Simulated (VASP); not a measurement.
# PRu18 in VASP: single point with PBEsol

Aim: the single point of PRu18 with PBEsol.

All numbers are computed with VASP 6.6.1; they aren't measurements. Logs are shortened: lines on timing, memory, paths and dates and some standing lists are left out, and cuts for length are marked.

### 1 The cell of the first run

The cell holds a slab with vacuum, 19 atoms: a = 5.400 Å, b = 8.100 Å, c = 15.277 Å, α = 90.00°, β = 90.00°, γ = 60.00°.

### 2 Single point, PBEsol

File INCAR:

```
SYSTEM = PRu18
ALGO     = Normal         ! electronic algorithm
EDIFF    = 1E-7           ! SCF threshold, eV
ENCUT    = 520            ! plane-wave cutoff, eV
GGA      = PS             ! functional
ISIF     = 2              ! what is computed and relaxed
ISMEAR   = -1             ! smearing method
LASPH    = .TRUE.         ! aspherical terms in the spheres
LCHARG   = .TRUE.         ! write CHGCAR
LELF     = .TRUE.         ! ELF
LREAL    = Auto         
LVHAR    = .TRUE.       
LWAVE    = .FALSE.        ! write WAVECAR
NBANDS   = 144            ! bands
NELM     = 80             ! most SCF steps
PREC     = Accurate       ! precision mode
SIGMA    = 0.05           ! smearing width, eV
```

File KPOINTS:

```
k-points
0
G
  2 2 1
  0 0 0
```

File POSCAR:

```
PRu18
1.0
    5.4000000000      0.0000000000      0.0000000000
    4.0500000000      7.0148060000      0.0000000000
    0.0000000000      0.0000000000     15.2768000000
Ru P
18 1
Direct
    0.0000000000      0.0000000000      0.0654587000
    0.5000000000      0.0000000000      0.0654587000
    0.0000000000      0.3333333000      0.0654587000
    0.5000000000      0.3333333000      0.0654587000
    0.0000000000      0.6666667000      0.0654587000
    0.5000000000      0.6666667000      0.0654587000
   -0.1707792593      0.2222048548      0.1987579950
    0.3344304540      0.2235841222      0.1991098211
   -0.1682903013      0.5566811908      0.1981297643
    0.3339055385      0.5553923078      0.1998087414
   -0.1648312002      0.8879267069      0.1949673716
    0.3325053313      0.8888288055      0.1995040746
    0.0013238606      0.0003810993      0.3351937649
    0.4957977784      0.0007046972      0.3347379153
   -0.0038683796      0.3341136641      0.3350406895
    0.4960573659      0.3385476834      0.3338118166
   -0.0004555448      0.6675208346      0.3313771748
    0.5041314367      0.6625163319      0.3324437355
    0.1686279804      0.1100573924      0.4474185664
```

Potentials or basis: VASP PAW PBE potentials, release 64 (Ru_pv, P).

On the command line:

```
$ cat potpaw_PBE.64/Ru_pv/POTCAR potpaw_PBE.64/P/POTCAR > POTCAR
$ mpirun -np 1 vasp_std > vasp.out
```

OUTCAR:

```text
SYSTEM = PRu18
   EDIFF = 1E-7
   ENCUT = 520
   GGA = PS
   ISIF = 2
   ISMEAR = -1
   LASPH = .TRUE.
   LREAL = Auto
   NELM = 80
   PREC = Accurate

 ion  position               nearest neighbor table
   1  0.000  0.000  0.065-  11 2.52   7 2.56  12 2.57   5 2.70   3 2.70   6 2.70   4 2.70   2 2.70
                             2 2.70
   2  0.500  0.000  0.065-  11 2.52   8 2.57  12 2.58   6 2.70   4 2.70   5 2.70   3 2.70   1 2.70
                             1 2.70
   3  0.000  0.333  0.065-   9 2.56   8 2.57   7 2.58   1 2.70   2 2.70   4 2.70   4 2.70   6 2.70
                             5 2.70
   4  0.500  0.333  0.065-   7 2.55   8 2.56  10 2.58   2 2.70   1 2.70   3 2.70   3 2.70   5 2.70
                             6 2.70
   5  0.000  0.667  0.065-  11 2.51   9 2.56  10 2.58   1 2.70   2 2.70   6 2.70   6 2.70   4 2.70
                             3 2.70
   6  0.500  0.667  0.065-   9 2.55  12 2.57  10 2.58   2 2.70   1 2.70   5 2.70   5 2.70   3 2.70
                             4 2.70
   7  0.829  0.222  0.199-   4 2.55   1 2.56   3 2.58  16 2.59  13 2.60  15 2.60   8 2.67  10 2.69
                            11 2.69  12 2.71   9 2.72   8 2.73
   8  0.334  0.224  0.199-   4 2.56   3 2.57   2 2.57  16 2.58  14 2.60  15 2.61   7 2.67  10 2.69
                             9 2.71  11 2.71  12 2.72   7 2.73
   9  0.832  0.557  0.198-   6 2.55   5 2.56  18 2.56   3 2.56  17 2.57  15 2.61  11 2.69  12 2.69
[... 4 lines left out ...]
                             9 2.69  10 2.69  12 2.71   8 2.71
  12  0.333  0.889  0.200-   1 2.57   6 2.57   2 2.58  18 2.58  14 2.58  13 2.59  11 2.69   9 2.69
                            10 2.70   7 2.71  11 2.71   8 2.72
  13  0.001  0.000  0.335-  19 2.31  12 2.59   7 2.60  11 2.65  14 2.67  15 2.69  17 2.70  18 2.73
                            14 2.73  16 2.73
  14  0.496  0.001  0.335-  19 2.30  12 2.58   8 2.60  11 2.66  13 2.67  15 2.70  17 2.71  18 2.72
                            13 2.73  16 2.74
  15  0.996  0.334  0.335-  19 2.33   7 2.60   9 2.61   8 2.61  18 2.66  16 2.68  13 2.69  14 2.70
                            17 2.71  16 2.72
  16  0.496  0.339  0.334-  10 2.55   8 2.58   7 2.59  18 2.65  17 2.67  15 2.68  15 2.72  13 2.73
                            14 2.74
  17  1.000  0.668  0.331-  10 2.55   9 2.57  11 2.59  16 2.67  18 2.70  13 2.70  18 2.70  14 2.71
                            15 2.71
  18  0.504  0.663  0.332-  10 2.55   9 2.56  12 2.58  16 2.65  15 2.66  17 2.70  17 2.70  14 2.72
                            13 2.73
  19  0.169  0.110  0.447-  14 2.30  13 2.31  15 2.33

  LATTYP: Found a simple monoclinic cell.
 ALAT       =     5.4000000000
 B/A-ratio  =     2.8290370370
 C/A-ratio  =     1.3228756972
 COS(beta)  =    -0.1889822305

  Lattice vectors:

 A1 = (   5.4000000000,   0.0000000000,   0.0000000000)
 A2 = (   0.0000000000,   0.0000000000, -15.2768000000)
 A3 = (  -1.3500000000,   7.0148060000,   0.0000000000)

Analysis of symmetry for initial positions (statically):
=====================================================================
 Subroutine PRICEL returns:
 Original cell was already a primitive cell.

 Routine SETGRP: Setting up the symmetry group for a
 simple monoclinic supercell.

 Subroutine GETGRP returns: Found  1 space group operations
 (whereof  1 operations were pure point group operations)
 out of a pool of  4 trial point group operations.

The static configuration has the point symmetry C_1 .

Analysis of symmetry for dynamics (positions and initial velocities):
=====================================================================
 Subroutine PRICEL returns:
 Original cell was already a primitive cell.

 Routine SETGRP: Setting up the symmetry group for a
 simple monoclinic supercell.

 Subroutine GETGRP returns: Found  1 space group operations
 (whereof  1 operations were pure point group operations)
 out of a pool of  4 trial point group operations.

The dynamic configuration has the point symmetry C_1 .

 Subroutine INISYM returns: Found  1 space group operations
 (whereof  1 operations are pure point group operations),
 and found     1 'primitive' translations

----------------------------------------------------------------------------------------

                                     Primitive cell

  volume of cell :     578.6845

  direct lattice vectors                    reciprocal lattice vectors
     5.400000000  0.000000000  0.000000000     0.185185185 -0.106916713  0.000000000
     4.050000000  7.014806000  0.000000000     0.000000000  0.142555617  0.000000000
     0.000000000  0.000000000 15.276800000     0.000000000  0.000000000  0.065458735

[... 47 lines left out ...]

 KPOINTS: k-points

Automatic generation of k-mesh.
 Grid dimensions read from file:
 generate k-points for:    2    2    1

 Generating k-lattice:

  Cartesian coordinates                     Fractional coordinates (reciprocal lattice)
     0.092592593 -0.053458357  0.000000000     0.500000000 -0.000000000  0.000000000
     0.000000000  0.071277809  0.000000000     0.000000000  0.500000000  0.000000000
     0.000000000  0.000000000  0.065458735     0.000000000  0.000000000  1.000000000

  Length of vectors
     0.106916716  0.071277809  0.065458735

  Shift w.r.t. Gamma in fractional coordinates (k-lattice)
     0.000000000  0.000000000  0.000000000

 Subroutine IBZKPT returns following result:
 ===========================================

 Found      4 irreducible k-points:

 Following reciprocal coordinates:
            Coordinates               Weight
  0.000000  0.000000  0.000000      1.000000
  0.500000  0.000000  0.000000      1.000000
  0.000000  0.500000  0.000000      1.000000
  0.500000  0.500000  0.000000      1.000000
   k-points           NKPTS =      4   k-points in BZ     NKDIM =      4   number of bands    NBANDS=    144
   number of dos      NEDOS =    301   number of ions     NIONS =     19
   total plane-waves  NPLWV = 288000
   dimension x,y,z NGX =    40 NGY =   60 NGZ =  120
   dimension x,y,z NGXF=    80 NGYF=  120 NGZF=  240
   ions per type =              18   1
   NGX,Y,Z   is equivalent  to a cutoff of  12.31, 12.31, 13.06 a.u.
   NGXF,Y,Z  is equivalent  to a cutoff of  24.63, 24.63, 26.12 a.u.
 SYSTEM =  PRu18
   PREC   = accura    normal or accurate (medium, high low for compatibility)
   ISTART =      0    job   : 0-new  1-cont  2-samecut
   ICHARG =      2    charge: 1-file 2-atom 10-const
   ISPIN  =      1    spin polarized calculation?
   LNONCOLLINEAR =      F non collinear calculations
   LSORBIT =      F    spin-orbit coupling
   LASPH  =      T    aspherical Exc in radial PAW
   ENCUT  =  520.0 eV  38.22 Ry    6.18 a.u.  10.04 15.06 28.40*2*pi/ulx,y,z
   NELM   =     80;   NELMIN=  2; NELMDL= -5     # of ELM steps
   EDIFF  = 0.1E-06   stopping-criterion for ELM
   LREAL  =      T    real-space projection
   EDIFFG = 0.1E-05   stopping-criterion for IOM
   NSW    =      0    number of steps for IOM
   IBRION =     -1    ionic relax: 0-MD 1-quasi-New 2-CG
   NFREE  =      0    steps in history (QN), initial steepest desc. (CG)
   ISIF   =      2    stress and relaxation
   ISYM   =      2    0-nonsym 1-usesym 2-fastsym
   POTIM  = 0.5000    time-step for ionic-motion
   TEBEG  =    0.0;   TEEND  =   0.0 temperature during run
   PSTRESS=    0.0 pullay stress
   NELECT =     257.0000    total number of electrons
   NUPDOWN=      -1.0000    fix difference up-down
   EMIN   =  10.00;   EMAX   =-10.00  energy-range for DOS
   EFERMI =   0.00;   METHOD = LEGACY
   ISMEAR =    -1;   SIGMA  =   0.05  broadening in eV -4-tet -1-fermi 0-gaus
   EFERMI_NEDOS =   21; number of points for ismear=-14 and -15
   IALGO  =     38    algorithm
   IMIX   =      4    mixing-type and parameters
     AMIX     =   0.40;   BMIX     =  1.00
     AMIX_MAG =   1.60;   BMIX_MAG =  1.00
  volume/ion in A,a.u.               =      30.46       205.53
  Fermi-wavevector in a.u.,A,eV,Ry     =   1.249027  2.360319 21.226030  1.560069
  Thomas-Fermi vector in A             =   2.383087
   LORBIT       =      0    0 simple, 1 ext, 2 COOP (PROOUT), +10 PAW based schemes
   GGA     = PS    functional components
   LHFCALC =     F    Hartree Fock is set to
   AEXX    =    0.0000 exact exchange contribution
   IVDW    =     0    specifies the selected vdW correction
   LEPSILON=     F    determine dielectric tensor
   LRPA    =     F    only Hartree local field effects (RPA)
 non-spin polarized calculation
  energy-cutoff  :      520.00
  volume of cell :      578.68
 maximum number of plane-waves:     15614
   NGX = 21   NGY = 31   NGZ = 57

 number of electron     256.9999975 magnetization

 Free energy of the ion-electron system (eV)
  ---------------------------------------------------
  ext. energy  EPLUGINS =         0.00000000
  ---------------------------------------------------
  free energy    TOTEN  =      -177.44314106 eV

  energy without entropy =     -177.35993261  energy(sigma->0) =     -177.40153684

 E-fermi :   2.8191     XC(G=0):  -7.5055

 val. band max:        2.7571483739   @ k =   0.5000   0.5000   0.0000
 cond. band min:       2.8517877972   @ k =   0.5000   0.5000   0.0000
 fundamental gap:      0.0946394233
 Fermi energy:         2.8190916717

 k-point     1 :       0.0000    0.0000    0.0000
  band No.  band energies     occupation
      1     -40.9764      2.00000
      2     -40.9351      2.00000
      3     -40.8947      2.00000
      4     -40.8494      2.00000
      5     -40.8341      2.00000
      6     -40.8253      2.00000
[... 561 lines left out ...]
    139       3.3198      0.00009
    140       3.5752      0.00000
 [bands above 140 left out]

------------------------ aborting loop because EDIFF is reached ----------------------------------------

  FORCE on cell =-STRESS in cart. coord.  units (eV):
  Direction    XX          YY          ZZ          XY          YZ          ZX
  --------------------------------------------------------------------------------------
  -------------------------------------------------------------------------------------
  Total      -20.8137601    -13.8913299      0.0011748      2.9836809      0.2690409      0.0364869
  in kB      -57.6261107    -38.4602930      0.0032525      8.2607816      0.7448813      0.1010198
  external PRESSURE =     -32.0277171 kB  Pullay stress =       0.0000000 kB

 VOLUME and BASIS-vectors are now :
 -----------------------------------------------------------------------------
  energy-cutoff  :      520.00
  volume of cell :      578.68
      direct lattice vectors                 reciprocal lattice vectors
     5.400000000  0.000000000  0.000000000     0.185185185 -0.106916713  0.000000000
     4.050000000  7.014806000  0.000000000     0.000000000  0.142555617  0.000000000
     0.000000000  0.000000000 15.276800000     0.000000000  0.000000000  0.065458735

 POSITION                                       TOTAL-FORCE (eV/Angst)
 -----------------------------------------------------------------------------------
      0.00000      0.00000      1.00000        -0.178191     -0.009442     -0.119306
      2.70000      0.00000      1.00000         0.172549      0.009128      0.046760
      1.35000      2.33827      1.00000         0.020251      0.095258      0.352295
      4.05000      2.33827      1.00000        -0.028005     -0.081372     -0.093795
      2.70000      4.67654      1.00000         0.035473     -0.101768     -0.164773
      5.40000      4.67654      1.00000        -0.032794      0.044511     -0.072163
[... 11 lines left out ...]
      5.40550      4.64742      5.07868         0.013292      0.002254      0.017296
      1.35632      0.77203      6.83512        -0.001628      0.048516      0.000913
 -----------------------------------------------------------------------------------
    total drift:                               -0.002150      0.003945      0.010828

  FREE ENERGIE OF THE ION-ELECTRON SYSTEM (eV)
  ---------------------------------------------------
  free  energy   TOTEN  =      -177.4431410559 eV

  energy  without entropy=     -177.3599326145  energy(sigma->0) =     -177.40153684
```

Wall time 11 min (1 thread of Intel Xeon 6975P-C (Granite Rapids), shared host); peak memory 0.69 GiB.

Results:

* Free energy: -177.4431 eV
* Largest force: 0.366 eV/Å
* Band gap on the k mesh: zero (an odd number of electrons rules out a gap without spin polarisation)

Forces in eV/Å, atoms in the order of the input:
```
Ru  -0.178 -0.009 -0.119
Ru   0.173  0.009  0.047
Ru   0.020  0.095  0.352
Ru  -0.028 -0.081 -0.094
Ru   0.035 -0.102 -0.165
Ru  -0.033  0.045 -0.072
Ru  -0.005  0.010  0.008
Ru   0.008 -0.005 -0.008
Ru  -0.023  0.001 -0.024
Ru   0.021 -0.008 -0.023
Ru  -0.010  0.004  0.068
Ru   0.013 -0.008 -0.020
Ru  -0.042 -0.015 -0.006
Ru   0.056 -0.018 -0.009
Ru  -0.005  0.004  0.021
Ru  -0.014  0.011  0.019
Ru  -0.001  0.018  0.008
Ru   0.013  0.002  0.017
P   -0.002  0.049  0.001
```

Levels at points of the mesh, in eV from the Fermi level:
```
           k point  band 125  band 126  band 127  band 128  band 129  band 130  band 131  band 132  band 133  band 134
(0.00, 0.00, 0.00)     -0.13      0.28      0.30      0.35      0.39      0.42      0.45      0.51      0.54      0.58
(0.50, 0.00, 0.00)     -0.48     -0.45     -0.32     -0.30     -0.24     -0.22     -0.10      0.22      0.28      0.33
(0.00, 0.50, 0.00)     -0.47     -0.25     -0.13      0.12      0.14      0.31      0.41      0.49      0.53      0.55
(0.50, 0.50, 0.00)     -0.62     -0.53     -0.46     -0.44     -0.39     -0.29     -0.06      0.03      0.17      0.24
```

Caveat: the k points lie up to 0.59 Å⁻¹ apart, too coarse for converged energies and pressures of a metal; there is no dipole correction, which matters where the two faces differ; the PAW data sets were made with another functional, which shifts forces and pressure a little.

The gap in the log of VASP goes by the Fermi energy; the results here count the filled bands.